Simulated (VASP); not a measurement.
Computed with PBE GGA, VASP's PBE PAW potentials (set 64) (plane waves; VASP).

VASP input:

### KPOINTS
```
Automatic mesh
0
G
  14 14 14
0 0 0
```

**INCAR**
```
! general
SYSTEM  = NbN
PREC    = Accurate
ENCUT   = 620
LREAL   = F
LASPH   = T

! electronic loop
EDIFF   = 1E-6
NELM    = 100
ALGO    = Normal
LMAXMIX = 4

! smearing
ISMEAR  = 1
SIGMA   = 0.1

! functional
GGA     = PE

! ions
IBRION  = 2
NSW     = 40
ISIF    = 3
EDIFFG  = -0.02
PSTRESS = 50

! output
LWAVE   = F
LCHARG  = F
```

### POSCAR
```
NbN
1
    0.0000000000     2.1976506144     2.1976506144
    2.1976506144    -0.0000000000     2.1976506144
    2.1976506144     2.1976506144    -0.0000000000
Nb N
1 1
Direct
  0.0000000000   0.0000000000   0.0000000000
  0.5000000000   0.5000000000   0.5000000000
```

POTCAR, in this order: Nb_sv N (PBE.64 set). Program: vasp_std.

The run wrote:

**OUTCAR**
```
 ion  position               nearest neighbor table
   1  0.000  0.000  0.000-   2 2.20   2 2.20   2 2.20   2 2.20   2 2.20   2 2.20
   2  0.500  0.500  0.500-   1 2.20   1 2.20   1 2.20   1 2.20   1 2.20   1 2.20
  LATTYP: Found a face centered cubic cell.
 ALAT       =     4.3953012288
 Subroutine PRICEL returns:
 Original cell was already a primitive cell.
 Subroutine GETGRP returns: Found 48 space group operations
The static configuration has the point symmetry O_h .
The dynamic configuration has the point symmetry O_h .
 Subroutine INISYM returns: Found 48 space group operations
 Subroutine IBZKPT returns following result:
 Found    104 irreducible k-points:

 Following reciprocal coordinates:
            Coordinates               Weight
  0.000000  0.000000  0.000000      1.000000
  0.071429  0.000000  0.000000      8.000000
  0.142857  0.000000  0.000000      8.000000
  0.214286  0.000000  0.000000      8.000000
  0.285714  0.000000  0.000000      8.000000
  0.357143  0.000000  0.000000      8.000000
  0.428571  0.000000  0.000000      8.000000
  0.500000  0.000000  0.000000      4.000000
  0.071429  0.071429  0.000000      6.000000
  0.142857  0.071429  0.000000     24.000000
  0.214286  0.071429  0.000000     24.000000
  0.285714  0.071429  0.000000     24.000000
  0.357143  0.071429  0.000000     24.000000
  0.428571  0.071429  0.000000     24.000000
  0.500000  0.071429  0.000000     24.000000
 -0.428571  0.071429  0.000000     24.000000
 -0.357143  0.071429  0.000000     24.000000
 -0.285714  0.071429  0.000000     24.000000
 -0.214286  0.071429  0.000000     24.000000
 -0.142857  0.071429  0.000000     24.000000
 -0.071429  0.071429  0.000000     12.000000
  0.142857  0.142857  0.000000      6.000000
  0.214286  0.142857  0.000000     24.000000
  0.285714  0.142857  0.000000     24.000000
  0.357143  0.142857  0.000000     24.000000
  0.428571  0.142857  0.000000     24.000000
  0.500000  0.142857  0.000000     24.000000
 -0.428571  0.142857  0.000000     24.000000
 -0.357143  0.142857  0.000000     24.000000
 -0.285714  0.142857  0.000000     24.000000
 -0.214286  0.142857  0.000000     24.000000
 -0.142857  0.142857  0.000000     12.000000
  0.214286  0.214286  0.000000      6.000000
  0.285714  0.214286  0.000000     24.000000
  0.357143  0.214286  0.000000     24.000000
  0.428571  0.214286  0.000000     24.000000
  0.500000  0.214286  0.000000     24.000000
 -0.428571  0.214286  0.000000     24.000000
 -0.357143  0.214286  0.000000     24.000000
 -0.285714  0.214286  0.000000     24.000000
   k-points           NKPTS =    104   k-points in BZ     NKDIM =    104   number of bands    NBANDS=     13
   number of dos      NEDOS =    301   number of ions     NIONS =      2
   total plane-waves  NPLWV =  21952
   dimension x,y,z NGX =    28 NGY =   28 NGZ =   28
   dimension x,y,z NGXF=    56 NGYF=   56 NGZF=   56
   ions per type =               1   1
   PREC   = accura    normal or accurate (medium, high low for compatibility)
   ISTART =      0    job   : 0-new  1-cont  2-samecut
   ICHARG =      2    charge: 1-file 2-atom 10-const
   ISPIN  =      1    spin polarized calculation?
   LNONCOLLINEAR =      F non collinear calculations
   LSORBIT =      F    spin-orbit coupling
   INIWAV =      1    electr: 0-lowe 1-rand  2-diag
   ENCUT  =  620.0 eV  45.57 Ry    6.75 a.u.   6.31  6.31  6.31*2*pi/ulx,y,z
   NELM   =    100;   NELMIN=  2; NELMDL= -5     # of ELM steps
   EDIFF  = 0.1E-05   stopping-criterion for ELM
   LREAL  =      F    real-space projection
   NLSPLINE    = F    spline interpolate recip. space projectors
   LMAXMIX     =    4 max onsite mixed and CHGCAR
...
```

OSZICAR:
```
       N       E                     dE             d eps       ncg     rms          rms(c)
DAV:   1     0.195483191364E+03    0.19548E+03   -0.11469E+04  2704   0.167E+03
DAV:   2    -0.114648904908E+02   -0.20695E+03   -0.19993E+03  3080   0.549E+02
DAV:   3    -0.232538098622E+02   -0.11789E+02   -0.11465E+02  3808   0.113E+02
DAV:   4    -0.239694650663E+02   -0.71566E+00   -0.69104E+00  4125   0.267E+01
DAV:   5    -0.239905002581E+02   -0.21035E-01   -0.20828E-01  3918   0.383E+00    0.128E+01
DAV:   6    -0.206855934057E+02    0.33049E+01   -0.15786E+01  4426   0.399E+01    0.455E+00
DAV:   7    -0.205447646913E+02    0.14083E+00   -0.82177E-01  3849   0.106E+01    0.274E+00
DAV:   8    -0.205340536458E+02    0.10711E-01   -0.18664E-01  3693   0.480E+00    0.832E-01
DAV:   9    -0.205300703818E+02    0.39833E-02   -0.39771E-02  3904   0.217E+00    0.472E-01
DAV:  10    -0.205301598218E+02   -0.89440E-04   -0.20694E-03  3698   0.617E-01    0.167E-01
DAV:  11    -0.205300458677E+02    0.11395E-03   -0.76760E-04  3513   0.290E-01    0.366E-02
DAV:  12    -0.205300463479E+02   -0.48023E-06   -0.41725E-05  3954   0.843E-02    0.124E-02
DAV:  13    -0.205300470412E+02   -0.69327E-06   -0.26019E-06  2820   0.262E-02
   1 F= -.19867578E+02 E0= -.19867347E+02  d E =-.198676E+02
```

### OUTCAR
```
------------------------ aborting loop because EDIFF is reached ----------------------------------------
  FORCE on cell =-STRESS in cart. coord.  units (eV):
  Direction    XX          YY          ZZ          XY          YZ          ZX
  --------------------------------------------------------------------------------------
  Total        0.6526284      0.6526284      0.6526284     -0.0000000     -0.0000000      0.0000000
  in kB       49.2573024     49.2573024     49.2573024     -0.0000000     -0.0000000      0.0000000
  external PRESSURE =      -0.7426976 kB  Pullay stress =      50.0000000 kB
  volume of cell :       21.23
      direct lattice vectors                 reciprocal lattice vectors
     0.000000000  2.197650614  2.197650614    -0.227515692  0.227515692  0.227515692
     2.197650614  0.000000000  2.197650614     0.227515692 -0.227515692  0.227515692
     2.197650614  2.197650614  0.000000000     0.227515692  0.227515692 -0.227515692
  FREE ENERGIE OF THE ION-ELECTRON SYSTEM (eV)
  ---------------------------------------------------
  free  energy   TOTEN  =       -20.5300470412 eV

  energy  without entropy=      -20.5293531956  energy(sigma->0) =      -20.52981576
  enthalpy is  TOTEN    =       -19.8675783407 eV   P V=        0.6624687005

 reached required accuracy - stopping structural energy minimisation
```
(Selected blocks of OUTCAR.)

OUTCAR:
```
 val. band max:       13.9354006539   @ k =  -0.2857   0.3571   0.1429

 cond. band min:      13.9930277460   @ k =   0.2143   0.1429   0.0000


 Fermi energy:        13.9387200191

 k-point     1 :       0.0000    0.0000    0.0000
  band No.  band energies     occupation
      1     -42.4356      2.00000
      2     -18.0887      2.00000
      3     -18.0887      2.00000
      4     -18.0887      2.00000
      5      -3.6398      2.00000
      6      10.6426      2.00000
      7      10.6426      2.00000
      8      10.6426      2.00000
      9      11.9719      2.00000
     10      11.9719      2.00000
     11      11.9719      2.00000
     12      13.8363      2.05497
     13      13.8363      2.05497

 k-point     2 :       0.0714    0.0000    0.0000
  band No.  band energies     occupation
      1     -42.4290      2.00000
      2     -18.1454      2.00000
      3     -18.0934      2.00000
      4     -18.0934      2.00000
      5      -3.5282      2.00000
      6      10.0475      2.00000
      7      10.1845      2.00000
      8      10.1845      2.00000
      9      12.1594      2.00000
     10      12.1594      2.00000
     11      12.2872      2.00000
     12      14.3538     -0.00000
     13      14.3538     -0.00000

 k-point     3 :       0.1429    0.0000    0.0000
  band No.  band energies     occupation
      1     -42.4105      2.00000
      2     -18.3011      2.00000
      3     -18.1063      2.00000
      4     -18.1063      2.00000
      5      -3.2124      2.00000
      6       8.9367      2.00000
      7       9.3438      2.00000
      8       9.3438      2.00000
      9      12.5675      2.00000
     10      12.5675      2.00000
     11      12.7300      2.00000
     12      15.5070     -0.00000
     13      15.5070     -0.00000

 k-point     4 :       0.2143    0.0000    0.0000
  band No.  band energies     occupation
      1     -42.3836      2.00000
      2     -18.5190      2.00000
      3     -18.1249      2.00000
...
```

The compound is NbN in the rock salt structure, the cubic δ form, which competes with hexagonal ones. It was relaxed first under an external pressure of 5 GPa. VASP warned that the highest band is occupied, so more bands are needed.
